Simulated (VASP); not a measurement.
# A VASP study of MnS (PBE + D3(BJ) + U): structure first, properties next, part 5 of 11

What structure does MnS take at this level, and what are its properties? The start is a cell from a database of measured crystal structures.

VASP 6.6.1, plane waves and PAW; the level of theory is named at each step.

Still holding for the runs below: The magnetic order is the lowest of the few collinear ones that converged above; longer or canted patterns were not tried. The cell is doubled for it, so bands and modes from the zone boundary of the chemical cell fold onto Γ and the labels are those of the larger cell.

So far, gap on the k-mesh (eV): step 2 (magnetic order: ferromagnetic) 0.312; step 3 (magnetic order: antiferromagnetic, q = (0, 0, 1/2)) 2.08; step 6 (relaxing cell and atoms (PBE + D3(BJ) + U)) 1.99.

The database entry behind the starting cell differs from later determinations by our own check (an axis about 0.2 % short against later determinations), so it need not match the best structure at ambient conditions.

## (7) Second relaxation

Level of this step: PBE with D3(BJ), DFT+U (Mn d 3 eV), spin-polarised from an antiferromagnetic start; plane waves and PAW (Mn_pv, S) (VASP).

A relaxation keeps the plane waves of the cell it began with, so it is repeated from the new cell, on a basis made for it. The mesh changes with the cell too.

Input file INCAR:

```
SYSTEM = MnS
PREC = Accurate
ENCUT = 400
EDIFF = 1E-06
NELM = 100
ISMEAR = 0
SIGMA = 0.05
LREAL = .FALSE.
ALGO = Normal
GGA = PE
IVDW = 12
NBANDS = 27
ISPIN = 2
MAGMOM = 4.45 -4.45 0 0
LDAU = .TRUE.
LDAUTYPE = 2
LDAUL = 2 -1
LDAUU = 3 0
LDAUJ = 0 0
LDAUPRINT = 1
LASPH = .TRUE.
LMAXMIX = 4
LORBIT = 11
LWAVE = .FALSE.
LCHARG = .FALSE.
KPAR = 4
IBRION = 2
NSW = 60
ISIF = 3
EDIFFG = -0.01
```

Input file POSCAR:

```
MnS
1.0
    0.0000000000      2.5785971739      2.5785971739
    2.5785971739      0.0000000000      2.5785971739
    5.1417485463      5.1417485463      0.0154458016
Mn S
2 2
Direct
    0.0000000000      0.0000000000      0.0000000000
    0.0000000000      0.0000000000      0.5000000000
    0.5000000000      0.5000000000      0.2500000000
    0.5000000000      0.5000000000      0.7500000000
```

Input file KPOINTS:

```
Automatic mesh
0
Gamma
8 8 8
0 0 0
```

Potentials, in the order of the species: Mn_pv and S (PBE family, release 64).

The run is started by

```sh
> mpirun -np 4 vasp_std
```

Log:

```text
[... set-up lines as in an earlier step ...]
 entering main loop
       N       E                     dE             d eps       ncg     rms          rms(c)
DAV:   1     0.338230633367E+03    0.33823E+03   -0.18585E+04  7796   0.127E+03
DAV:   2    -0.539979326239E+00   -0.33877E+03   -0.32723E+03  7160   0.380E+02
DAV:   3    -0.258729676615E+02   -0.25333E+02   -0.24897E+02  8262   0.107E+02
DAV:   4    -0.265595580795E+02   -0.68659E+00   -0.68460E+00  8165   0.176E+01
DAV:   5    -0.265718698442E+02   -0.12312E-01   -0.12309E-01  8305   0.267E+00    0.159E+01
DAV:   6    -0.257692576050E+02    0.80261E+00   -0.16591E+01  7816   0.409E+01    0.156E+01
DAV:   7    -0.264261438970E+02   -0.65689E+00   -0.24264E+00  7282   0.124E+01    0.941E+00
DAV:   8    -0.264504522650E+02   -0.24308E-01   -0.26940E-01  8005   0.458E+00    0.498E+00
DAV:   9    -0.264656853823E+02   -0.15233E-01   -0.38191E-02  7578   0.183E+00    0.489E-01
DAV:  10    -0.264723113833E+02   -0.66260E-02   -0.82950E-03  8476   0.131E+00    0.261E-01
DAV:  11    -0.264727723726E+02   -0.46099E-03   -0.12666E-03  8566   0.261E-01    0.164E-01
DAV:  12    -0.264728898274E+02   -0.11745E-03   -0.32042E-04  8173   0.105E-01    0.731E-02
DAV:  13    -0.264729056918E+02   -0.15864E-04   -0.23016E-05  7518   0.383E-02    0.286E-02
DAV:  14    -0.264729038644E+02    0.18274E-05   -0.12260E-05  7869   0.197E-02    0.114E-02
DAV:  15    -0.264729038943E+02   -0.29855E-07   -0.91627E-06  8621   0.155E-02
   1 F= -.28165292E+02 E0= -.28165292E+02  d E =-.281653E+02  mag=     0.0000
 curvature:   0.00 expect dE= 0.000E+00 dE for cont linesearch  0.000E+00
 trial: gam= 0.00000 g(F)=  0.201E-58 g(S)=  0.125E-03 ort = 0.000E+00 (trialstep = 0.100E+01)
 search vector abs. value=  0.125E-03
 reached required accuracy - stopping structural energy minimisation
```

Run time: 33 s. Hardware: 4 MPI ranks of Intel Xeon Platinum 8559C (Emerald Rapids), shared host; peak memory 1.1 GiB; 2.1 min of CPU time.

From OUTCAR (step 7):

```text
   k-points           NKPTS =     65   k-points in BZ     NKDIM =     65   number of bands    NBANDS=     27

   ENCUT  =  400.0 eV  29.40 Ry    5.42 a.u.   5.95  5.95 11.86*2*pi/ulx,y,z

   NELECT =      38.0000    total number of electrons

atom =   1  type =  1  l = 2

 onsite density matrix

spin component  1

  0.9257 -0.0001 -0.0013 -0.0001 -0.0000
 -0.0001  0.9257 -0.0007  0.0001  0.0011
 -0.0013 -0.0007  0.9466 -0.0007 -0.0000
 -0.0001  0.0001 -0.0007  0.9257 -0.0011
 -0.0000  0.0011 -0.0000 -0.0011  0.9466

spin component  2

  0.0197 -0.0001  0.0012 -0.0001 -0.0000
 -0.0001  0.0197  0.0006  0.0001 -0.0010
  0.0012  0.0006  0.1089  0.0006  0.0000
 -0.0001  0.0001  0.0006  0.0197  0.0010
 -0.0000 -0.0010  0.0000  0.0010  0.1089

 occupancies and eigenvectors

  o =  0.0197  v =  0.0000  0.0000  0.0000  0.0000  0.0000 -0.0008  0.7066  0.0000 -0.7074  0.0162      0.0000  0.0000  0.0000  0.0000  0.0000  0.0000  0.0000  0.0000  0.0000  0.0000
  o =  0.0197  v =  0.0000  0.0000  0.0000  0.0000  0.0000 -0.8164 -0.4088  0.0162 -0.4075 -0.0000      0.0000  0.0000  0.0000  0.0000  0.0000  0.0000  0.0000  0.0000  0.0000  0.0000
  o =  0.0199  v =  0.0000  0.0000  0.0000  0.0000  0.0000  0.5774 -0.5774 -0.0000 -0.5774 -0.0000      0.0000  0.0000  0.0000  0.0000  0.0000  0.0000  0.0000  0.0000  0.0000  0.0000
  o =  0.1089  v =  0.0000  0.0000  0.0000  0.0000  0.0000 -0.0133 -0.0066 -0.9999 -0.0066  0.0001      0.0000  0.0000  0.0000  0.0000  0.0000  0.0000  0.0000  0.0000  0.0000  0.0000
  o =  0.1089  v =  0.0000  0.0000  0.0000  0.0000  0.0000  0.0000 -0.0115  0.0001  0.0115  0.9999      0.0000  0.0000  0.0000  0.0000  0.0000  0.0000  0.0000  0.0000  0.0000  0.0000
  o =  0.9254  v =  0.0000  0.7051  0.0000 -0.7051 -0.0754  0.0000  0.0000  0.0000  0.0000  0.0000      0.0000  0.0000  0.0000  0.0000  0.0000  0.0000  0.0000  0.0000  0.0000  0.0000
  o =  0.9254  v =  0.8142  0.4071  0.0754  0.4071  0.0000  0.0000  0.0000  0.0000  0.0000  0.0000      0.0000  0.0000  0.0000  0.0000  0.0000  0.0000  0.0000  0.0000  0.0000  0.0000
  o =  0.9259  v =  0.5774 -0.5774  0.0000 -0.5774 -0.0000  0.0000  0.0000  0.0000  0.0000  0.0000      0.0000  0.0000  0.0000  0.0000  0.0000  0.0000  0.0000  0.0000  0.0000  0.0000
  o =  0.9468  v = -0.0616 -0.0308  0.9972 -0.0308  0.0000  0.0000  0.0000  0.0000  0.0000  0.0000      0.0000  0.0000  0.0000  0.0000  0.0000  0.0000  0.0000  0.0000  0.0000  0.0000
  o =  0.9468  v =  0.0000  0.0533 -0.0000 -0.0533  0.9972  0.0000  0.0000  0.0000  0.0000  0.0000      0.0000  0.0000  0.0000  0.0000  0.0000  0.0000  0.0000  0.0000  0.0000  0.0000

atom =   2  type =  1  l = 2

 onsite density matrix

spin component  1

  0.0197 -0.0001  0.0012 -0.0001  0.0000
 -0.0001  0.0197  0.0006  0.0001 -0.0010
  0.0012  0.0006  0.1089  0.0006 -0.0000
 -0.0001  0.0001  0.0006  0.0197  0.0010
  0.0000 -0.0010 -0.0000  0.0010  0.1089

spin component  2

  0.9257 -0.0001 -0.0013 -0.0001 -0.0000
 -0.0001  0.9257 -0.0007  0.0001  0.0011
 -0.0013 -0.0007  0.9466 -0.0007  0.0000
 -0.0001  0.0001 -0.0007  0.9257 -0.0011
 -0.0000  0.0011  0.0000 -0.0011  0.9466

 occupancies and eigenvectors

  o =  0.0197  v = -0.0005  0.7068  0.0000 -0.7073  0.0162  0.0000  0.0000  0.0000  0.0000  0.0000      0.0000  0.0000  0.0000  0.0000  0.0000  0.0000  0.0000  0.0000  0.0000  0.0000
  o =  0.0197  v = -0.8164 -0.4086  0.0162 -0.4078 -0.0000  0.0000  0.0000  0.0000  0.0000  0.0000      0.0000  0.0000  0.0000  0.0000  0.0000  0.0000  0.0000  0.0000  0.0000  0.0000
  o =  0.0199  v = -0.5774  0.5774  0.0000  0.5774  0.0000  0.0000  0.0000  0.0000  0.0000  0.0000      0.0000  0.0000  0.0000  0.0000  0.0000  0.0000  0.0000  0.0000  0.0000  0.0000
  o =  0.1089  v =  0.0133  0.0066  0.9999  0.0066  0.0000  0.0000  0.0000  0.0000  0.0000  0.0000      0.0000  0.0000  0.0000  0.0000  0.0000  0.0000  0.0000  0.0000  0.0000  0.0000
  o =  0.1089  v = -0.0000 -0.0115 -0.0000  0.0115  0.9999  0.0000  0.0000  0.0000  0.0000  0.0000      0.0000  0.0000  0.0000  0.0000  0.0000  0.0000  0.0000  0.0000  0.0000  0.0000
  o =  0.9254  v =  0.0000  0.0000  0.0000  0.0000  0.0000  0.0000  0.7051  0.0000 -0.7051 -0.0754      0.0000  0.0000  0.0000  0.0000  0.0000  0.0000  0.0000  0.0000  0.0000  0.0000
  o =  0.9254  v =  0.0000  0.0000  0.0000  0.0000  0.0000  0.8142  0.4071  0.0754  0.4071  0.0000      0.0000  0.0000  0.0000  0.0000  0.0000  0.0000  0.0000  0.0000  0.0000  0.0000
  o =  0.9259  v =  0.0000  0.0000  0.0000  0.0000  0.0000  0.5774 -0.5774  0.0000 -0.5774 -0.0000      0.0000  0.0000  0.0000  0.0000  0.0000  0.0000  0.0000  0.0000  0.0000  0.0000
  o =  0.9468  v =  0.0000  0.0000  0.0000  0.0000  0.0000 -0.0616 -0.0308  0.9972 -0.0308 -0.0000      0.0000  0.0000  0.0000  0.0000  0.0000  0.0000  0.0000  0.0000  0.0000  0.0000
  o =  0.9468  v =  0.0000  0.0000  0.0000  0.0000  0.0000 -0.0000  0.0533  0.0000 -0.0533  0.9972      0.0000  0.0000  0.0000  0.0000  0.0000  0.0000  0.0000  0.0000  0.0000  0.0000

 E-fermi :   6.5897

 spin component 1
 k-point     1 :       0.0000    0.0000    0.0000
  band No.  band energies     occupation
    ...
     15       5.2654      1.00000
     16       5.2654      1.00000
     17       5.3727      1.00000
     18       5.3727      1.00000
     19       5.4164      1.00000
     20       9.0595      0.00000
     21       9.0595      0.00000
     22       9.1298      0.00000
     23       9.5936      0.00000
     24      10.1504      0.00000
    ...

 k-point     2 :       0.1250    0.0000    0.0000
  band No.  band energies     occupation
    ...
     15       4.3429      1.00000
     16       4.5912      1.00000
     17       4.7436      1.00000
     18       5.7762      1.00000
     19       5.8283      1.00000
     20       8.9011      0.00000
     21       9.1725      0.00000
     22       9.2332      0.00000
     23       9.7871      0.00000
     24       9.8110      0.00000
    ...

 Edisp (eV)   -1.69239

  Total      -0.02744    -0.02744    -0.02744    -0.03674     0.03674     0.03674
  in kB      -0.64384    -0.64384    -0.64384    -0.86206     0.86206     0.86206
  external pressure =       -0.64 kB  Pullay stress =        0.00 kB

 POSITION                                       TOTAL-FORCE (eV/Angst)
 -----------------------------------------------------------------------------------
      0.00000      0.00000      0.00000         0.000000      0.000000     -0.000000
      2.57087      2.57087      0.00772        -0.000000     -0.000000      0.000000
      2.57474      2.57474      2.58246         0.000000      0.000000      0.000000
      5.14561      5.14561      2.59018        -0.000000     -0.000000     -0.000000
 -----------------------------------------------------------------------------------
    total drift:                                0.000000      0.000000     -0.000000

  FREE ENERGIE OF THE ION-ELECTRON SYSTEM (eV)
  ---------------------------------------------------
  free  energy   TOTEN  =       -28.1652920394 eV

  energy  without entropy=      -28.1652920394  energy(sigma->0) =      -28.16529204

 magnetization (x)
# of ion       s       p       d       tot
------------------------------------------
    1        0.023   0.020   4.384   4.426
    2       -0.023  -0.020  -4.384  -4.426
    3        0.000   0.000   0.000   0.000
    4        0.000   0.000   0.000   0.000
--------------------------------------------------
tot          0.000   0.000   0.000   0.000

[... 3 parts as in an earlier step ...]

[... 13 further parts left out ...]
```

CONTCAR:

```
MnS
   1.00000000000000
     0.0000000000000000    2.5785971739000000    2.5785971739000000
     2.5785971739000000    0.0000000000000000    2.5785971739000000
     5.1417485462999997    5.1417485462999997    0.0154458016000000
  Mn              S
     2     2
Direct
     0.0000000000000000    0.0000000000000000    0.0000000000000000
     0.0000000000000000    0.0000000000000000    0.5000000000000000
     0.5000000000000000    0.5000000000000000    0.2500000000000000
     0.5000000000000000    0.5000000000000000    0.7500000000000000
```

Little changed from the start: no atom moved by 0.005 Å and no cell edge by 0.1 %.

Numbers from this step:

| Property | Result |
| --- | --- |
| irreducible k-points | 65 |
| Fermi energy | 6.590 eV |
| pressure | -0.06438 GPa |
| valence top at k | 0, 0, 0.5 |
| conduction bottom at k | 0.5, 0, 0 |
| least direct gap at k | 0.5, 0, 0 |
| SCF cycles over all ionic steps | 15 |
| gap on the k-mesh | 1.912 eV |
| least direct gap on the k-mesh | 2.447 eV |

It ends with forces that vanish by symmetry and a pressure of -0.06 GPa. The volume moved by under 0.01 %: the run met its threshold at the first step.

[end of part 5 of 11]

[Lines on the potential files, build, host, timing and source positions are cut from VASP's logs without a mark.]

[Logs are printed without paths, hosts, clocks, repeated set-up lines and the standing remarks that a program may print on its own settings, such as how far it seeks lower states.]

[Hosts, paths, dates, database ids (printed as entryN), source tags and the programs' standing remarks are cut or masked in the printed files.]

[A measured line is paired with the nearest computed mode of its activity, which favours agreement.]

[In band tables of VASP the shares of atoms and orbitals are scaled to a sum of 1 inside the atoms' spheres.]
